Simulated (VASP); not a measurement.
VASP runs on MnSb (space group P6_3/mmc) share one base input (PBE GGA, plane waves, VASP's PBE PAW potentials (set 64)) and change the settings named in each case.

### POSCAR
```
MnSb
1
    3.8859590000     0.0000000000     0.0000000000
   -1.9429800000     3.3653400000     0.0000000000
    0.0000000000     0.0000000000    13.1097740000
Mn Sb
4 4
Direct
  0.3333330000   0.6666670000   0.1250000000
  0.6666670000   0.3333330000   0.6250000000
  0.6666670000   0.3333330000   0.8750000000
  0.3333330000   0.6666670000   0.3750000000
  0.0000000000   0.0000000000   0.0000000000
  0.0000000000   0.0000000000   0.5000000000
  0.3333330000   0.6666670000   0.7500000000
  0.6666670000   0.3333330000   0.2500000000
```

KPOINTS:
```
Automatic
0
G
4 4 1
0.5 0.5 0.5
```

### INCAR
```
SYSTEM = MnSb
PREC = Accurate; ENCUT = 300; LREAL = .FALSE.
LASPH = .TRUE.
EDIFF = 1E-6; NELM = 100; ALGO = Normal
LMAXMIX = 4
ISMEAR = 1; SIGMA = 0.136
GGA = PE
MAGMOM = 4*4.0 4*0.0
ISPIN = 2
ISIF = 2
LWAVE = .FALSE.; LCHARG = .FALSE.; LORBIT = 11
```

POTCAR, in this order: Mn_pv Sb (PBE.64 set). Program: vasp_std.

Q: The input is changed, and against the base run the energy per atom (σ→0) increases by 0.016 eV/atom; the pressure falls by 1.15 GPa; the largest force goes up by 0.010 eV/Å; the cell moment falls by 0.71 μB. Which change was made?
A) ISYM = 0
B) KPOINTS 8×8×2 Γ-centred mesh shifted by (0.5, 0.5, 0.5)
C) SIGMA = 0.3, KPOINTS 3×3×1 Γ-centred mesh shifted by (0.5, 0.5, 0.5)
D) KPOINTS 1×1×1 Γ-centred mesh shifted by (0.5, 0.5, 0.5)

A: C, SIGMA = 0.3, KPOINTS 3×3×1 Γ-centred mesh shifted by (0.5, 0.5, 0.5)

At this cut-off the stress carries a Pulay error, which pulls relaxed volumes low. The moments were started parallel, and other spin orders were not tried in this run.

The structure was generated: MnSb was put into an ordered model structure, which need not be its known phase. The cell was not relaxed at this level, forces remain on its atoms, and it may have been scaled.
